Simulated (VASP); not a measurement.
OSZICAR of a VASP run on Sn (diamond):

### OSZICAR
```
       N       E                     dE             d eps       ncg     rms          rms(c)
DAV:   1     0.193935560718E+03    0.19394E+03   -0.13320E+04   576   0.194E+03
DAV:   2     0.105820461465E+02   -0.18335E+03   -0.18162E+03   582   0.404E+02
DAV:   3    -0.708471492635E+01   -0.17667E+02   -0.17592E+02   630   0.141E+02
DAV:   4    -0.764811432138E+01   -0.56340E+00   -0.56216E+00   656   0.277E+01
DAV:   5    -0.766940812965E+01   -0.21294E-01   -0.21293E-01   792   0.478E+00    0.326E+00
DAV:   6    -0.762612302447E+01    0.43285E-01   -0.29789E-02   690   0.236E+00    0.192E+00
DAV:   7    -0.760516717194E+01    0.20956E-01   -0.53397E-02   624   0.258E+00    0.173E-01
DAV:   8    -0.760707783307E+01   -0.19107E-02   -0.56032E-03   610   0.947E-01    0.591E-02
DAV:   9    -0.760749066854E+01   -0.41284E-03   -0.60499E-04   676   0.172E-01    0.176E-02
DAV:  10    -0.760750228168E+01   -0.11613E-04   -0.36192E-05   648   0.554E-02    0.575E-03
DAV:  11    -0.760750658615E+01   -0.43045E-05   -0.82812E-06   474   0.219E-02    0.165E-03
DAV:  12    -0.760750661003E+01   -0.23882E-07   -0.37637E-07   394   0.854E-03
   1 F= -.76075066E+01 E0= -.76074544E+01  d E =-.104480E-03
```

Q: Which electronic solver shows in the log?

A: It is blocked Davidson (ALGO = Normal, or the opening steps of other solvers). The INCAR had ALGO = Normal.

Q: Can the final energy be trusted as converged?

A: Self-consistency was reached. It stopped with EDIFF = 1E-6, NELM = 100 (PBE GGA, plane waves, VASP's PBE PAW potentials (set 64)).

The compound is Sn in the diamond structure, grey tin, stable below 13 °C. The cell was not relaxed at this level. The run is one of a series of settings (SIGMA = 0.01 against the base run), some of them coarse on purpose.
